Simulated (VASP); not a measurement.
# C₂H₄BrCl: convergence, constrained molecular dynamics

C₂H₄BrCl, molecule in box, 8 atoms in the cell. PBE, constrained or biased molecular dynamics; PAW potentials C, Cl, Br, H (PBE set). VASP 6.6.1.

Wanted: energy drift within 1 meV/atom/ps; energy fluctuation within 1 meV/atom.

Held coordinates: all bonds to hydrogen; Force field (from an earlier run): trained on the fly.

POSCAR:
```
H4C2BrCl
   1.00000000000000
     9.0000000000000000    0.0000000000000000    0.0000000000000000
     0.0000000000000000    9.0000000000000000    0.0000000000000000
     0.0000000000000000    0.0000000000000000    8.5000000000000000
  C               Cl              Br              H
     2     1     1     4
Direct
     0.5438221103390325    0.6025487925559424    0.5015925362846307
     0.5002583034811681    0.4405873108937280    0.5015227023923003
     0.6584139961214911    0.3226963356144174    0.5176735139825298
     0.3845777942906334    0.3915328262346401    0.3105201222883683
     0.6163339864425565    0.6283258816322552    0.4014101682473432
     0.4439233880104879    0.6724359934443984    0.4948343065111303
     0.6035955339201998    0.6282318636791696    0.6111444868830572
     0.4257748773944345    0.4106410059454513    0.5983139034106449
```

## Time step (fs)

| Time step (fs) | Energy drift (meV/atom/ps) | Energy fluctuation (meV/atom) | Time (s) |
|---|---|---|---|
| 4 | 0.0 | 0.8 | 5.7 |
| 3 | 0.0 | 0.4 | 7.3 |
| 2 | 0.0 | 0.1 | 9.8 |
| 1.5 | 0.0 | 0.1 | 11 |
| 1 | 0.0 | 0.0 | 18 |
| 0.5 (reference) | 0.0 | 0.0 | 37 |

Chosen: 3, the loosest value from which every tighter one stays within half of the tolerance.

## All choices together

| Input | Energy drift (meV/atom/ps) | Energy fluctuation (meV/atom) | Time (s) |
|---|---|---|---|
| no constraints at a long step (naive) | no result | no result | 1.3 |
| chosen settings | 0.0 | 0.4 | 7.3 |
| reference settings throughout | 0.0 | 0.0 | 37 |

The tolerance is met.

## The input

INCAR:
```
SYSTEM = H4C2BrCl
PREC = Normal ; ENCUT = 400
ISYM = 0 ; ISMEAR = 0
SIGMA = 0.05 ; LWAVE = .FALSE.
LCHARG = .FALSE. ; ML_LMLFF = .TRUE.
ML_MODE = run ; NWRITE = 0
IBRION = 0 ; ISIF = 2
TEBEG = 300 ; POTIM = 3.0
RANDOM_SEED = 473576 0 0 ; MDALGO = 1
ANDERSEN_PROB = 0.0 ; SHAKETOL = 1E-6
NSW = 3330 ; ML_OUTBLOCK = 10
```

KPOINTS:
```
k-points
0
Gamma
  1 1 1
```

ICONST:
```
R 1 5 0
R 1 7 0
R 1 6 0
R 2 8 0
```

Commands:
```
cat potpaw_PBE.64/C/POTCAR potpaw_PBE.64/Cl/POTCAR potpaw_PBE.64/Br/POTCAR potpaw_PBE.64/H/POTCAR > POTCAR
cp ../ML_FF ML_FF
cp ../POSCAR.min POSCAR
mpirun -np 4 vasp_gam > vasp.out
```

Limits: ML_FF is the force field of an earlier training run on this subject; POSCAR.min is its relaxed minimum; no thermostat acts, so the chosen run averages 150 K and not 300 K; forces come from a force field fitted to DFT on this subject alone.

The chosen input took VASP 6.6.1 7.3 s on 4 cores (Intel Xeon 6975P-C (Granite Rapids)), a shared host.

## An input that fails: atom out of range

VASP's message: Error reading ICONST (item 1): invalid definition of coordinate.
